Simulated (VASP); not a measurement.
VASP ran on this input.

File POSCAR:
```
Cu3Au
1
    3.8250000000     0.0000000000     0.0000000000
    0.0000000000     3.8250000000     0.0000000000
    0.0000000000     0.0000000000     3.8250000000
Cu Au
3 1
Direct
  0.0000000000   0.5000000000   0.5000000000
  0.5000000000   0.0000000000   0.5000000000
  0.5000000000   0.5000000000   0.0000000000
  0.0000000000   0.0000000000   0.0000000000
```

### INCAR
```
SYSTEM = Cu3Au
PREC = Accurate
ENCUT = 400
EDIFF = 1E-6
NELM = 100
ALGO = Normal
LREAL = .FALSE.
LASPH = .TRUE.
ISMEAR = 1
SIGMA = 0.1
GGA = PE
LMAXMIX = 6
LWAVE = .FALSE.
LCHARG = .FALSE.
ISIF = 2
```

### KPOINTS
```
Automatic mesh
0
Monkhorst-Pack
6 5 3
0 0 0
```

POTCAR, in this order: Cu Au (PBE.64 set). Program: vasp_std.

Task: Does this input run properly? What does VASP do?

Result: There is a fault: the mesh has unequal divisions along equivalent axes and breaks the lattice's symmetry. The run ends without an error. Against the sound run, the energy per atom (σ→0) rises by 0.007 eV/atom; the pressure rises by 0.49 GPa.

### standard output
```
 POSCAR found type information on POSCAR CuAu
 POSCAR found :  2 types and       4 ions
 Reading from existing POTCAR
 Reading from existing POTCAR
 LDA part: xc-table for (Slater+PW92), standard interpolation

 -----------------------------------------------------------------------------
|                                                                             |
|           W    W    AA    RRRRR   N    N  II  N    N   GGGG   !!!           |
|           W    W   A  A   R    R  NN   N  II  NN   N  G    G  !!!           |
|           W    W  A    A  R    R  N N  N  II  N N  N  G       !!!           |
|           W WW W  AAAAAA  RRRRR   N  N N  II  N  N N  G  GGG   !            |
|           WW  WW  A    A  R   R   N   NN  II  N   NN  G    G                |
|           W    W  A    A  R    R  N    N  II  N    N   GGGG   !!!           |
|                                                                             |
|     Your reciprocal lattice and k-lattice belong to different lattice       |
|     classes:                                                                |
|                                                                             |
|        The reciprocal lattice is simple cubic,                              |
|        whereas your k-lattice is simple orthorhombic.                       |
|                                                                             |
|     Results are often still useful ...                                      |
|                                                                             |
 -----------------------------------------------------------------------------

 POSCAR, INCAR and KPOINTS ok, starting setup
 WAVECAR not read
 entering main loop
       N       E                     dE             d eps       ncg     rms          rms(c)
DAV:   1     0.325939032050E+03    0.32594E+03   -0.17435E+04   968   0.220E+03
DAV:   2     0.139122012799E+02   -0.31203E+03   -0.30327E+03   938   0.401E+02
DAV:   3    -0.161359409496E+02   -0.30048E+02   -0.28698E+02  1232   0.160E+02
DAV:   4    -0.170784263027E+02   -0.94249E+00   -0.93783E+00  1330   0.314E+01
DAV:   5    -0.170874084697E+02   -0.89822E-02   -0.89777E-02  1358   0.293E+00    0.147E+01
DAV:   6    -0.158258116512E+02    0.12616E+01   -0.28389E+01  1088   0.119E+02    0.776E+00
DAV:   7    -0.145364425039E+02    0.12894E+01   -0.73621E+00  1134   0.891E+01    0.428E+00
DAV:   8    -0.145548907574E+02   -0.18448E-01   -0.55921E-01  1116   0.719E+00    0.307E+00
DAV:   9    -0.145756167053E+02   -0.20726E-01   -0.44092E-01  1438   0.156E+01    0.235E+00
DAV:  10    -0.145266699653E+02    0.48947E-01   -0.23211E-01  1452   0.132E+01    0.153E-01
DAV:  11    -0.145284517151E+02   -0.17817E-02   -0.23348E-02  1240   0.159E+00    0.278E-01
DAV:  12    -0.145282285757E+02    0.22314E-03   -0.51179E-04  1470   0.320E-01    0.114E-01
DAV:  13    -0.145281591075E+02    0.69468E-04   -0.32956E-04  1340   0.180E-01    0.269E-02
DAV:  14    -0.145281591391E+02   -0.31574E-07   -0.22330E-05  1236   0.499E-02    0.174E-02
DAV:  15    -0.145281589504E+02    0.18871E-06   -0.80800E-07   546   0.115E-02
   1 F= -.14528159E+02 E0= -.14528215E+02  d E =0.167966E-03
```

OUTCAR:
```
------------------------ aborting loop because EDIFF is reached ----------------------------------------
  FORCE on cell =-STRESS in cart. coord.  units (eV):
  Direction    XX          YY          ZZ          XY          YZ          ZX
  --------------------------------------------------------------------------------------
  Total       -1.5128973     -1.5128973     -1.5128973     -0.0000000     -0.0000000     -0.0000000
  in kB      -43.3137417    -43.3137417    -43.3137417     -0.0000000     -0.0000000     -0.0000000
  external PRESSURE =     -43.3137417 kB  Pullay stress =       0.0000000 kB
  volume of cell :       55.96
      direct lattice vectors                 reciprocal lattice vectors
     3.825000000  0.000000000  0.000000000     0.261437908  0.000000000  0.000000000
     0.000000000  3.825000000  0.000000000     0.000000000  0.261437908  0.000000000
     0.000000000  0.000000000  3.825000000     0.000000000  0.000000000  0.261437908
  FREE ENERGIE OF THE ION-ELECTRON SYSTEM (eV)
  ---------------------------------------------------
  free  energy   TOTEN  =       -14.5281589504 eV

  energy  without entropy=      -14.5283269163  energy(sigma->0) =      -14.52821494
```
(Selected blocks of OUTCAR.)

To mend it, correct KPOINTS.
File KPOINTS:
```
Automatic mesh
0
Gamma
6 6 6
0 0 0
```
The mended run (PBE GGA, plane waves, VASP's PBE PAW potentials (set 64)) converges, and its OSZICAR ends with
```
   1 F= -.14556230E+02 E0= -.14556516E+02  d E =0.859278E-03
```

The compound is Cu3Au in the L1_2 structure. The cell was not relaxed at this level.
